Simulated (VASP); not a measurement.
# BeS in VASP 6.6.1, single-point calculation

INCAR

```
GGA = CA
NSW = 0
LREAL = .FALSE.
IMIX = 1
LWAVE = .FALSE.
ISMEAR = -1
SIGMA = 0.2
NELM = 50
ISIF = 2
AMIX = 0.1
ENCUT = 520
LCHARG = .FALSE.
NBANDS = 11
LASPH = .TRUE.
IBRION = -1
EDIFF = 1E-7
PREC = Accurate
```

KPOINTS

```
KPOINTS created by Atomic Simulation Environment
0
Gamma
10 10 10
0 0 0
```

POSCAR

```
Be S
 1.0000000000000000
     0.0000000000000000    2.4343062285926913    2.4343062285926913
     2.4343062285926913    0.0000000000000000    2.4343062285926913
     2.4343062285926913    2.4343062285926913    0.0000000000000000
 Be  S
   1   1
Cartesian
  0.0000000000000000  0.0000000000000000 -0.0000000000000000
  1.2171531142963457  1.2171531142963457  1.2171531142963457
```

The recommended LDA PAW datasets give the neutral cell 8 valence electrons.

Command

```
mpirun -np 1 vasp_std
```

OSZICAR

```
N       E                     dE             d eps       ncg     rms          rms(c)
DAV:   1     0.179849796379E+02    0.17985E+02   -0.38776E+03  1034   0.629E+02
DAV:   2    -0.102433458795E+02   -0.28228E+02   -0.26810E+02  1393   0.107E+02
DAV:   3    -0.113526001470E+02   -0.11093E+01   -0.11063E+01  1367   0.215E+01
DAV:   4    -0.113592337376E+02   -0.66336E-02   -0.66330E-02  1186   0.185E+00
DAV:   5    -0.113592857258E+02   -0.51988E-04   -0.51987E-04  1307   0.172E-01    0.563E+00
DAV:   6    -0.113065475482E+02    0.52738E-01   -0.82265E-03  1203   0.409E-01    0.514E+00
DAV:   7    -0.112660491878E+02    0.40498E-01   -0.65419E-03  1223   0.373E-01    0.474E+00
DAV:   8    -0.112348783263E+02    0.31171E-01   -0.45318E-03  1213   0.307E-01    0.436E+00
DAV:   9    -0.112107915782E+02    0.24087E-01   -0.33245E-03  1217   0.263E-01    0.399E+00
DAV:  10    -0.111921286928E+02    0.18663E-01   -0.24854E-03  1227   0.229E-01    0.365E+00
...
DAV:  42    -0.111259208263E+02    0.76912E-05   -0.91628E-07  1275   0.497E-03    0.130E-01
DAV:  43    -0.111259148156E+02    0.60108E-05   -0.72759E-07  1266   0.445E-03    0.117E-01
DAV:  44    -0.111259101229E+02    0.46926E-05   -0.57862E-07  1263   0.399E-03    0.104E-01
DAV:  45    -0.111259064621E+02    0.36609E-05   -0.45988E-07  1190   0.357E-03    0.933E-02
DAV:  46    -0.111259036108E+02    0.28513E-05   -0.36608E-07  1177   0.320E-03    0.835E-02
DAV:  47    -0.111259013924E+02    0.22184E-05   -0.29184E-07  1115   0.287E-03    0.746E-02
DAV:  48    -0.111258996680E+02    0.17244E-05   -0.23226E-07  1133   0.258E-03    0.667E-02
DAV:  49    -0.111258983310E+02    0.13370E-05   -0.18093E-07   759   0.231E-03    0.597E-02
DAV:  50    -0.111258972952E+02    0.10358E-05   -0.15741E-07   843   0.223E-03
   1 F= -.11125897E+02 E0= -.11125858E+02  d E =-.783817E-04
```

Standard output (part)

```
POSCAR found type information on POSCAR BeS
 POSCAR found :  2 types and       2 ions
 LDA part: xc-table for (Slater(with rela. corr.)+CA(PZ))
 , standard interpolation
 POSCAR, INCAR and KPOINTS ok, starting setup
 WAVECAR not read
 entering main loop
|     The electronic self-consistency was not achieved in the given           |
|     number of steps (NELM). The forces and other quantities evaluated       |
|     might not be reliable so examine the results carefully. If you find     |
|     spurious results, we suggest increasing NELM, if you were close to      |
|     convergence or switching to a different ALGO or adjusting the           |
|     density mixing parameters otherwise.                                    |
```

It didn't converge.

The run took about 24 s on one core of a shared host (Intel Xeon 6975P-C) and held 0.14 GiB at most.
